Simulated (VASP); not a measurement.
VASP runs on YN (rock salt) share one base input (PBE GGA, plane waves, VASP's PBE PAW potentials (set 64)) and change the settings named in each case.

POSCAR:
```
YN
1
    0.0000000000     2.4673130000     2.3879600000
    2.4968490000     0.0000000000     2.3879600000
    2.4968490000     2.4673130000     0.0000000000
Y N
1 1
Direct
  0.0000000000   0.0000000000   0.0000000000
  0.4953730000   0.5046270000   0.5046270000
```

File KPOINTS:
```
Automatic mesh
0
Gamma
8 8 8
0 0 0
```

**INCAR**
```
# general
SYSTEM =YN
PREC   =Accurate
ENCUT  =520   # plane-wave cut-off (eV)
LREAL  =F   # projection in real space or not
LASPH  =T   # aspherical one-centre terms

# electronic loop
EDIFF  =1E-6
NELM   =100   # most electronic steps
ALGO   =Normal
LMAXMIX=4   # l cut-off of mixed one-centre charges

# smearing
ISMEAR =0   # Gaussian
SIGMA  =0.05   # width (eV)

# functional
GGA    =PE

# ions
ISIF   =2

# output
LWAVE  =F
LCHARG =F
```

POTCAR, in this order: Y_sv N (PBE.64 set). Program: vasp_std.

```tsv
change	electronic steps
base run	13
AMIX = 0.1, BMIX = 3.0, IMIX = 4	19
AMIX = 1.0, BMIX = 0.0001, IMIX = 4	15
AMIX = 1.0, BMIX = 0.0001, IMIX = 1 (crashed)	89
AMIX = 0.2, BMIX = 3.0, IMIX = 1	49
AMIX = 0.2, BMIX = 3.0, IMIX = 4	19
```

Left out are runs that ran out of time, are held back, or changed the cell or the kind of run, fixed moments of cells without a moment, rows past the twelfth, gaps on odd meshes, pressures of charged cells and columns that move by less than the noise.

The compound is YN in the rock salt structure. The cell was not relaxed at this level, it is distorted from the ideal structure.
